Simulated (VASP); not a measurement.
```yaml
crystal:
  lattice:
    - [4.55023, 0.00000, 0.00000]
    - [0.00000, 3.21750, 0.00000]
    - [0.00000, 0.00000, 24.75282]
  atoms:
    - { symbol: Ga, position: [0.95837, 0.00000, 0.65421] }
    - { symbol: Ga, position: [0.50583, 0.50000, 0.59981] }
    - { symbol: Ga, position: [0.00809, 0.00000, 0.53171] }
    - { symbol: Ga, position: [0.50809, 0.50000, 0.46829] }
    - { symbol: Ga, position: [0.00583, 0.00000, 0.40019] }
    - { symbol: Ga, position: [0.45837, 0.50000, 0.34579] }
    - { symbol: N, position: [0.26090, 0.00000, 0.59824] }
    - { symbol: N, position: [0.75899, 0.50000, 0.66403] }
    - { symbol: N, position: [0.25783, 0.00000, 0.46714] }
    - { symbol: N, position: [0.75783, 0.50000, 0.53286] }
    - { symbol: N, position: [0.25899, 0.00000, 0.33597] }
    - { symbol: N, position: [0.76090, 0.50000, 0.40176] }
```

Computed with PBE GGA, VASP's PBE PAW potentials (set 64) (plane waves; VASP). Settings: PREC = Normal, 450 eV cut-off, 5×6×1 Γ-centred mesh, Gaussian smearing of 0.050 eV, potentials Ga_d N.

Task: Estimate the energy per atom (σ→0).

Result: 
```yaml
energy per atom (σ→0): -5.819 eV/atom
```

The absolute energy has meaning only against runs of the same code, potentials and settings.

The cell is a thin slab with vacuum, built from GaN (zinc blende, a metastable form; wurtzite is the usual one): (110) face.
